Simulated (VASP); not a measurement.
A convergence study with VASP on MgH2 (rutile): a few settings are varied, all else stays as given below, so the limit is that of these other settings. The cell's lengths are 1 % over those of the tabulated start and one atom is moved, so it is off equilibrium.

```yaml
crystal:
  lattice:
    - [4.56520, 0.00000, 0.00000]
    - [0.00000, 4.56520, 0.00000]
    - [0.00000, 0.00000, 3.05020]
  atoms:
    - { symbol: Mg, position: [0.00000, 0.00000, 0.00000] }
    - { symbol: Mg, position: [0.50000, 0.50000, 0.50000] }
    - { symbol: H, position: [0.30400, 0.30400, 0.00000] }
    - { symbol: H, position: [0.80400, 0.19600, 0.50000] }
    - { symbol: H, position: [0.19600, 0.80400, 0.50000] }
    - { symbol: H, position: [0.70927, 0.69600, 0.00000] }
```

These are PBE GGA, VASP's PBE PAW potentials (set 64) (plane waves; VASP) values and carry that method's errors. The last row used: ADDGRID = .TRUE., 500 eV cut-off, 6×6×8 Γ-centred mesh, Gaussian smearing of 0.050 eV, potentials Mg H.

Gaps are read on the run's mesh, which can miss a band edge.

```tsv
setting	E (eV/atom)	pressure (GPa)	largest force (eV/Å)	gap on the mesh (eV)	plane waves
ADDGRID = unset, ENCUT = 200, PREC = Low	-2.9018	-5.28	0.268	3.625	422
ADDGRID = unset, ENCUT = 200, PREC = Normal	-2.9017	-5.29	0.264	3.625	422
ADDGRID = .TRUE., ENCUT = 200, PREC = Normal	-2.9017	-5.29	0.264	3.625	422
ADDGRID = .TRUE., ENCUT = 200, PREC = Accurate	-2.9017	-5.29	0.263	3.625	422
ADDGRID = unset, ENCUT = 300, PREC = Low	…	…	0.277	3.678	768
ADDGRID = unset, ENCUT = 300, PREC = Normal	-2.9298	-3.23	0.271	3.678	768
ADDGRID = .TRUE., ENCUT = 300, PREC = Normal	-2.9298	-3.23	0.271	3.678	768
ADDGRID = .TRUE., ENCUT = 300, PREC = Accurate	-2.9298	-3.23	0.271	3.678	768
ADDGRID = unset, ENCUT = 400, PREC = Low	-2.9369	-2.31	0.277	3.689	1202
ADDGRID = unset, ENCUT = 400, PREC = Normal	-2.9368	-2.32	0.271	3.690	1202
ADDGRID = .TRUE., ENCUT = 400, PREC = Normal	-2.9368	-2.32	0.271	3.690	1202
ADDGRID = .TRUE., ENCUT = 400, PREC = Accurate	-2.9368	-2.32	0.271	3.690	1202
ADDGRID = unset, ENCUT = 500, PREC = Low	…	…	…	…	1632
ADDGRID = unset, ENCUT = 500, PREC = Normal	-2.9386	-1.97	0.270	3.693	1632
ADDGRID = .TRUE., ENCUT = 500, PREC = Normal	-2.9386	-1.97	0.270	3.693	1632
ADDGRID = .TRUE., ENCUT = 500, PREC = Accurate	-2.9386	-1.97	0.270	3.693	1632
```

Some entries are withheld; supply them.

- ADDGRID = unset, ENCUT = 500, PREC = Low, E (eV/atom): -2.9385
- ADDGRID = unset, ENCUT = 500, PREC = Low, pressure (GPa): -1.98
- ADDGRID = unset, ENCUT = 500, PREC = Low, largest force (eV/Å): 0.269
- ADDGRID = unset, ENCUT = 500, PREC = Low, gap on the mesh (eV): 3.694
- ADDGRID = unset, ENCUT = 300, PREC = Low, E (eV/atom): -2.9299
- ADDGRID = unset, ENCUT = 300, PREC = Low, pressure (GPa): -3.22

Left out are rungs that failed or repeat a setting and relaxations that didn't move; long series are thinned to 24 rows.

The compound is MgH2 in the rutile structure. The cell was not relaxed at this level, it is distorted from the ideal structure.
